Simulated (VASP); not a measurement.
Calculation: PBE GGA with spin-orbit coupling, VASP's PBE PAW potentials (set 64) (plane waves; VASP).

Input for VASP

File POSCAR:
```
Bi
1
    4.1037490000    -2.2411020000     0.0000000000
    4.1037490000     2.2411020000     0.0000000000
    2.8798580000     0.0000000000     3.6837090000
Bi
2
Direct
  0.2340000000   0.2340000000   0.2340000000
  0.7660000000   0.7660000000   0.7660000000
```

File KPOINTS:
```
kpoints
0
Gamma
  7 7 7
```

INCAR:
```
SYSTEM=Bi
PREC=Accurate; ENCUT=300; LREAL=.FALSE.
LASPH=.TRUE.
EDIFF=1E-6; NELM=100; ALGO=Normal
LMAXMIX=4
ISMEAR=0; SIGMA=0.05
GGA=PE; GGA_COMPAT=.FALSE.
MAGMOM=0.0 0.0 0.0 0.0 0.0 0.0
LSORBIT=.TRUE.; LNONCOLLINEAR=.TRUE.
ISIF=2
LWAVE=.FALSE.; LCHARG=.FALSE.; LORBIT=11
```

POTCAR, in this order: Bi_d (PBE.64 set). Program: vasp_ncl.

At this cut-off the stress carries a Pulay error, which pulls relaxed volumes low.

Task: Predict the energy per atom (σ→0), pressure, largest force.

Result: 
| Item | Result |
|---|---|
| energy per atom (σ→0) | -4.657 eV/atom |
| pressure | 4.40 GPa |
| largest force | 0.327 eV/Å |

### OSZICAR
```
...
DAV:   6    -0.931684649316E+01    0.78035E-02   -0.18242E-02  4420   0.107E+00    0.677E-01
DAV:   7    -0.931334160267E+01    0.35049E-02   -0.72190E-03  4122   0.554E-01    0.557E-01
DAV:   8    -0.931351290078E+01   -0.17130E-03   -0.14308E-03  4102   0.266E-01    0.616E-02
DAV:   9    -0.931357857936E+01   -0.65679E-04   -0.31626E-04  3510   0.164E-01    0.172E-02
DAV:  10    -0.931358612460E+01   -0.75452E-05   -0.35825E-05  3696   0.651E-02    0.934E-03
DAV:  11    -0.931358826921E+01   -0.21446E-05   -0.63812E-06  3030   0.153E-02    0.495E-03
DAV:  12    -0.931358835557E+01   -0.86353E-07   -0.44659E-07  2394   0.734E-03
   1 F= -.93135884E+01 E0= -.93134436E+01  d E =-.289566E-03  mag=    -0.0000     0.0000     0.0000
```

The structure is a typed Bi crystal. The cell was not relaxed at this level. The run is one of a series of settings (GGA_COMPAT = .FALSE., LNONCOLLINEAR = .TRUE., LSORBIT = .TRUE., MAGMOM = 0.0 0.0 0.0 0.0 0.0 0.0, program vasp_ncl against the base run), some of them coarse on purpose.
